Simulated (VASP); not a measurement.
# LaSb (P-6m2) in VASP: relaxation of cell and atoms with PBE

Aim: the relaxation of cell and atoms of LaSb with PBE.

Everything below comes from runs of VASP 6.6.1. Logs are shortened: lines on timing, memory, paths and dates and some standing lists are left out, and cuts for length are marked.

### 1 The cell of the first run

It takes space group P-6m2 (No. 187, hexagonal). Conventional cell: a = 3.252 Å, b = 3.252 Å, c = 4.519 Å, α = 90.00°, β = 90.00°, γ = 120.00°. Within 3.9 Å of La (site symmetry -6m2) lie 6 Sb at 2.94 Å and 6 La at 3.25 Å. Within 3.9 Å of Sb (site symmetry -6m2) lie 6 La at 2.94 Å and 6 Sb at 3.25 Å.

The cell was generated, and may not be a known phase.

### 2 Relaxation of cell and atoms, PBE

INCAR

```
PREC = Accurate
ENCUT = 500
EDIFF = 1E-7
ISMEAR = 0
SIGMA = 0.1
LREAL = False
LASPH = True
NELM = 200
ALGO = Normal
ISIF = 3
LWAVE = False
LCHARG = False
GGA = PE
IBRION = 2
NSW = 90
EDIFFG = -0.04
GGA_COMPAT = False
NELMIN = 4
LMAXMIX = 6
```

KPOINTS

```
Automatic mesh
0
Gamma
  6 6 4
```

POSCAR

```
LaSb
1.0
    3.2518915100      0.0000000000      0.0000000000
   -1.6259457600      2.8162206600      0.0000000000
    0.0000000000      0.0000000000      4.5191843500
La Sb
1 1
Direct
    0.6666666700      0.3333333300      0.0000000000
    0.0000000000      0.0000000000      0.5000000000
```

Potentials or basis: VASP PAW PBE potentials, release 64 (La, Sb).

Command:

```sh
$ cat potpaw_PBE.64/La/POTCAR potpaw_PBE.64/Sb/POTCAR > POTCAR
$ mpirun -np 1 vasp_std > vasp.out
```

OUTCAR:

```text
PREC = Accurate
   ENCUT = 500
   EDIFF = 1E-7
   ISMEAR = 0
   LREAL = False
   LASPH = True
   NELM = 200
   ISIF = 3
   GGA = PE
   IBRION = 2
   NSW = 90
   EDIFFG = -0.04
   NELMIN = 4

 ion  position               nearest neighbor table
   1  0.667  0.333  0.000-   2 2.94   2 2.94   2 2.94   2 2.94   2 2.94   2 2.94
   2  0.000  0.000  0.500-   1 2.94   1 2.94   1 2.94   1 2.94   1 2.94   1 2.94

  LATTYP: Found a hexagonal cell.
 ALAT       =     3.2518915100
 C/A-ratio  =     1.3897094464

  Lattice vectors:

 A1 = (   3.2518915100,   0.0000000000,   0.0000000000)
 A2 = (  -1.6259457600,   2.8162206600,   0.0000000000)
 A3 = (   0.0000000000,   0.0000000000,   4.5191843500)

Analysis of symmetry for initial positions (statically):
=====================================================================
 Subroutine PRICEL returns:
 Original cell was already a primitive cell.

 Routine SETGRP: Setting up the symmetry group for a
 hexagonal supercell.

 Subroutine GETGRP returns: Found 12 space group operations
 (whereof 12 operations were pure point group operations)
 out of a pool of 24 trial point group operations.

The static configuration has the point symmetry D_3h.

Analysis of symmetry for dynamics (positions and initial velocities):
=====================================================================
 Subroutine PRICEL returns:
 Original cell was already a primitive cell.

 Routine SETGRP: Setting up the symmetry group for a
 hexagonal supercell.

 Subroutine GETGRP returns: Found 12 space group operations
 (whereof 12 operations were pure point group operations)
 out of a pool of 24 trial point group operations.

The dynamic configuration has the point symmetry D_3h.

 Subroutine INISYM returns: Found 12 space group operations
 (whereof 12 operations are pure point group operations),
 and found     1 'primitive' translations

----------------------------------------------------------------------------------------

                                     Primitive cell

  volume of cell :      41.3869

  direct lattice vectors                    reciprocal lattice vectors
     3.251891510  0.000000000  0.000000000     0.307513334  0.177542907  0.000000000
    -1.625945760  2.816220660  0.000000000     0.000000000  0.355085812  0.000000000
     0.000000000  0.000000000  4.519184350     0.000000000  0.000000000  0.221278869

  length of vectors
     3.251891510  3.251891514  4.519184350     0.355085813  0.355085812  0.221278869

  position of ions in fractional coordinates (direct lattice)
     0.666666670  0.333333330  0.000000000
     0.000000000  0.000000000  0.500000000

  ion indices of the primitive-cell ions
   primitive index   ion index
                 1           1
                 2           2

----------------------------------------------------------------------------------------

 KPOINTS: Automatic mesh

Automatic generation of k-mesh.
 Grid dimensions read from file:
 generate k-points for:    6    6    4

 Generating k-lattice:

  Cartesian coordinates                     Fractional coordinates (reciprocal lattice)
     0.051252222  0.029590484  0.000000000     0.166666667  0.000000000  0.000000000
     0.000000000  0.059180969  0.000000000     0.000000000  0.166666667  0.000000000
     0.000000000  0.000000000  0.055319717     0.000000000  0.000000000  0.250000000

  Length of vectors
     0.059180969  0.059180969  0.055319717

  Shift w.r.t. Gamma in fractional coordinates (k-lattice)
     0.000000000  0.000000000  0.000000000

 Subroutine IBZKPT returns following result:
 ===========================================

 Found     21 irreducible k-points:

 Following reciprocal coordinates:
            Coordinates               Weight
  0.000000  0.000000  0.000000      1.000000
  0.166667  0.000000  0.000000      6.000000
  0.333333 -0.000000  0.000000      6.000000
  0.500000  0.000000  0.000000      3.000000
  0.166667  0.166667  0.000000      6.000000
  0.333333  0.166667  0.000000     12.000000
[... 13 lines left out ...]
  0.333333  0.166667  0.500000     12.000000
  0.333333  0.333333  0.500000      2.000000
   k-points           NKPTS =     21   k-points in BZ     NKDIM =     21   number of bands    NBANDS=     12
   number of dos      NEDOS =    301   number of ions     NIONS =      2
   total plane-waves  NPLWV =  20736
   dimension x,y,z NGX =    24 NGY =   24 NGZ =   36
   dimension x,y,z NGXF=    48 NGYF=   48 NGZF=   72
   ions per type =               1   1
   NGX,Y,Z   is equivalent  to a cutoff of  12.27, 12.27, 13.24 a.u.
   NGXF,Y,Z  is equivalent  to a cutoff of  24.54, 24.54, 26.49 a.u.
 SYSTEM =  unknown system
   PREC   = accura    normal or accurate (medium, high low for compatibility)
   ISTART =      0    job   : 0-new  1-cont  2-samecut
   ICHARG =      2    charge: 1-file 2-atom 10-const
   ISPIN  =      1    spin polarized calculation?
   LNONCOLLINEAR =      F non collinear calculations
   LSORBIT =      F    spin-orbit coupling
   LASPH  =      T    aspherical Exc in radial PAW
   ENCUT  =  500.0 eV  36.75 Ry    6.06 a.u.   5.93  5.93  8.24*2*pi/ulx,y,z
   NELM   =    200;   NELMIN=  4; NELMDL= -5     # of ELM steps
   EDIFF  = 0.1E-06   stopping-criterion for ELM
   LREAL  =      F    real-space projection
   EDIFFG = -.4E-01   stopping-criterion for IOM
   NSW    =     90    number of steps for IOM
   IBRION =      2    ionic relax: 0-MD 1-quasi-New 2-CG
   NFREE  =      1    steps in history (QN), initial steepest desc. (CG)
   ISIF   =      3    stress and relaxation
   ISYM   =      2    0-nonsym 1-usesym 2-fastsym
   POTIM  = 0.5000    time-step for ionic-motion
   TEBEG  =    0.0;   TEEND  =   0.0 temperature during run
   PSTRESS=    0.0 pullay stress
   NELECT =      16.0000    total number of electrons
   NUPDOWN=      -1.0000    fix difference up-down
   EMIN   =  10.00;   EMAX   =-10.00  energy-range for DOS
   EFERMI =   0.00;   METHOD = LEGACY
   ISMEAR =     0;   SIGMA  =   0.10  broadening in eV -4-tet -1-fermi 0-gaus
   EFERMI_NEDOS =   21; number of points for ismear=-14 and -15
   IALGO  =     38    algorithm
   IMIX   =      4    mixing-type and parameters
     AMIX     =   0.40;   BMIX     =  1.00
     AMIX_MAG =   1.60;   BMIX_MAG =  1.00
  volume/ion in A,a.u.               =      20.69       139.65
  Fermi-wavevector in a.u.,A,eV,Ry     =   1.192598  2.253682 19.351414  1.422289
  Thomas-Fermi vector in A             =   2.328632
   LORBIT       =      0    0 simple, 1 ext, 2 COOP (PROOUT), +10 PAW based schemes
   GGA     = PE    functional components
   LHFCALC =     F    Hartree Fock is set to
   AEXX    =    0.0000 exact exchange contribution
   IVDW    =     0    specifies the selected vdW correction
   LEPSILON=     F    determine dielectric tensor
   LRPA    =     F    only Hartree local field effects (RPA)
 conjugate gradient relaxation of ions
 non-spin polarized calculation
 Gauss-broadening in eV      SIGMA  =   0.10
  energy-cutoff  :      500.00
  volume of cell :       41.39
 maximum number of plane-waves:      1068
 NGX is ok and might be reduce to    24
   NGX = 11   NGY = 11   NGZ = 17

--------------------------------------- Ionic step        1  -------------------------------------------

 number of electron      16.0000001 magnetization

 Free energy of the ion-electron system (eV)
  ---------------------------------------------------
  ext. energy  EPLUGINS =         0.00000000
  ---------------------------------------------------
  free energy    TOTEN  =        -7.89751799 eV

  energy without entropy =       -7.87349102  energy(sigma->0) =       -7.88550451

 E-fermi :  13.5963     XC(G=0): -11.7938

 val. band max:       13.5893450751   @ k =   0.3333   0.1667   0.2500
 cond. band min:      13.6257153878   @ k =   0.1667   0.1667   0.5000
 fundamental gap:      0.0363703127
 Fermi energy:        13.5963480456

 k-point     1 :       0.0000    0.0000    0.0000
  band No.  band energies     occupation
      1     -18.7692      2.00000
      2      -3.2655      2.00000
      3      -0.8417      2.00000
      4      -0.8417      2.00000
      5       1.4562      2.00000
      6      12.0587      2.00000
      7      13.2142      2.00000
      8      14.5231      0.00000
      9      14.5231      0.00000
     10      15.2880      0.00000
     11      16.5768      0.00000
     12      16.5768      0.00000
[... 331 lines left out ...]
  energy  without entropy=       -7.8734910209  energy(sigma->0) =       -7.88550451

--------------------------------------- Ionic step        2  -------------------------------------------

 number of electron      15.9999996 magnetization

 E-fermi :   4.3920     XC(G=0):  -8.2722

 val. band max:        4.3713108367   @ k =   0.1667   0.0000   0.5000
 cond. band min:       4.4299949097   @ k =   0.1667   0.1667   0.5000
 fundamental gap:      0.0586840730
 Fermi energy:         4.3919813391

 k-point     1 :       0.0000    0.0000    0.0000
  band No.  band energies     occupation
      1     -29.3210      2.00000
      2     -12.9383      2.00000
      3     -12.6982      2.00000
      4     -12.6982      2.00000
      5      -4.6364      2.00000
      6       2.6692      2.00000
      7       2.7815      2.00000
      8       5.1550      0.00000
      9       5.2662      0.00000
     10       5.2662      0.00000
     11       5.3641      0.00000
     12       5.3835      0.00000
[... 363 lines left out ...]
  FREE ENERGIE OF THE ION-ELECTRON SYSTEM (eV)
  ---------------------------------------------------
  free  energy   TOTEN  =       -10.2132930454 eV

  energy  without entropy=      -10.1940604751  energy(sigma->0) =      -10.20367676

 E-fermi :   8.4690     XC(G=0): -10.0207

 val. band max:        8.4058456435   @ k =   0.3333   0.1667   0.2500
 cond. band min:       8.4695489727   @ k =   0.1667   0.0000   0.5000
 fundamental gap:      0.0637033292
 Fermi energy:         8.4689838639

 k-point     1 :       0.0000    0.0000    0.0000
  band No.  band energies     occupation
      1     -24.3064      2.00000
      2      -8.1698      2.00000
      3      -7.3445      2.00000
      4      -7.3445      2.00000
      5      -1.9811      2.00000
      6       6.7257      2.00000
      7       6.9368      2.00000
      8       9.5291      0.00000
      9       9.5291      0.00000
     10       9.8816      0.00000
     11      10.4925      0.00000
     12      10.4985      0.00000
[... 286 lines left out ...]
 k-point    21 :       0.3333    0.3333    0.5000
  band No.  band energies     occupation
      1     -24.0951      2.00000
      2      -8.3502      2.00000
      3      -8.3111      2.00000
      4      -7.8857      2.00000
      5       0.2724      2.00000
      6       5.0855      2.00000
      7       6.3667      2.00000
      8       7.0789      2.00000
      9       9.5448      0.00000
     10      10.1992      0.00000
     11      10.2300      0.00000
     12      10.4726      0.00000

[... ionic steps 4 to 12 ...]

--------------------------------------- Ionic step       13  -------------------------------------------

 number of electron      15.9999993 magnetization

------------------------ aborting loop because EDIFF is reached ----------------------------------------

  FORCE on cell =-STRESS in cart. coord.  units (eV):
  Direction    XX          YY          ZZ          XY          YZ          ZX
  --------------------------------------------------------------------------------------
  -------------------------------------------------------------------------------------
  Total        0.0584282      0.0584282      0.5330057     -0.0000000      0.0000000      0.0000000
  in kB        1.3183818      1.3183818     12.0268173     -0.0000000      0.0000000      0.0000000
  external PRESSURE =       4.8878603 kB  Pullay stress =       0.0000000 kB
[... 57 lines left out ...]
  energy  without entropy=      -11.0974456027  energy(sigma->0) =      -11.09971108

--------------------------------------- Ionic step       15  -------------------------------------------

 number of electron      15.9999994 magnetization

 Free energy of the ion-electron system (eV)
  ---------------------------------------------------
  ext. energy  EPLUGINS =         0.00000000
  ---------------------------------------------------
  free energy    TOTEN  =       -11.10204210 eV

  energy without entropy =      -11.09733720  energy(sigma->0) =      -11.09968965

 E-fermi :   6.5658     XC(G=0):  -9.1642

 val. band max:        6.5613492194   @ k =   0.1667   0.0000   0.0000
 cond. band min:       6.6663255525   @ k =   0.1667   0.0000   0.0000
 fundamental gap:      0.1049763331
 Fermi energy:         6.5658400766

 k-point     1 :       0.0000    0.0000    0.0000
  band No.  band energies     occupation
      1     -26.2926      2.00000
      2      -9.9440      2.00000
      3      -9.9440      2.00000
      4      -9.7924      2.00000
      5      -2.4684      2.00000
      6       5.6139      2.00000
      7       5.6139      2.00000
      8       6.3315      1.99908
      9       7.0081      0.00000
     10       7.9814      0.00000
     11       8.3615      0.00000
     12       8.3615      0.00000
[... 327 lines left out ...]
  FREE ENERGIE OF THE ION-ELECTRON SYSTEM (eV)
  ---------------------------------------------------
  free  energy   TOTEN  =       -11.1020421030 eV

  energy  without entropy=      -11.0973371976  energy(sigma->0) =      -11.09968965

 reached required accuracy - stopping structural energy minimisation
```

It took 3 min on 1 thread of Intel Xeon 8481C, shared host; peak memory 0.18 GiB.

Results:

```
Free energy                           : -11.1020 eV
Relaxed volume                        : 35.64 Å³/atom
Relaxed cell                          : a = 4.479 Å, b = 4.479 Å, c = 4.103 Å, α = 90.00°, β = 90.00°, γ = 120.00°
Space group after relaxing (to 0.1 Å) : P-6m2 (No. 187)
Pressure after relaxing               : 0.2 GPa
Band gap on the k mesh                : zero (bands 8 and 9 overlap by 0.04 eV)
```

Final structure:
```
La Sb
1.0
     4.47868    0.00000    0.00000
    -2.23934    3.87865    0.00000
     0.00000    0.00000    4.10278
La Sb
1 1
Direct
  0.66667 0.33333 0.00000
  0.00000 0.00000 0.50000
```

Levels at points of the mesh, in eV from the Fermi level:
```
           k point  band 5  band 6  band 7  band 8  band 9  band 10  band 11  band 12
(0.00, 0.00, 0.00)   -9.03   -0.95   -0.95   -0.23    0.44     1.42     1.80     1.80
(0.50, 0.00, 0.00)   -8.10   -2.97   -0.62   -0.29   -0.04     1.72     1.79     1.93
(0.00, 0.00, 0.50)   -7.77   -3.54   -0.52   -0.52    1.36     1.36     1.63     1.78
(0.50, 0.00, 0.50)   -8.03   -2.50   -1.80   -1.50    1.22     1.78     1.79     1.96
```

Caveat: the k points lie up to 0.38 Å⁻¹ apart in the final cell; the volume moved by over 15 % at a fixed basis, so the end points are rough; semilocal functionals underestimate gaps, and a narrow one can read as zero; spin-orbit coupling is left out, which moves the levels of the heavy elements.

The gap in the log of VASP goes by the Fermi energy; the results here count the filled bands.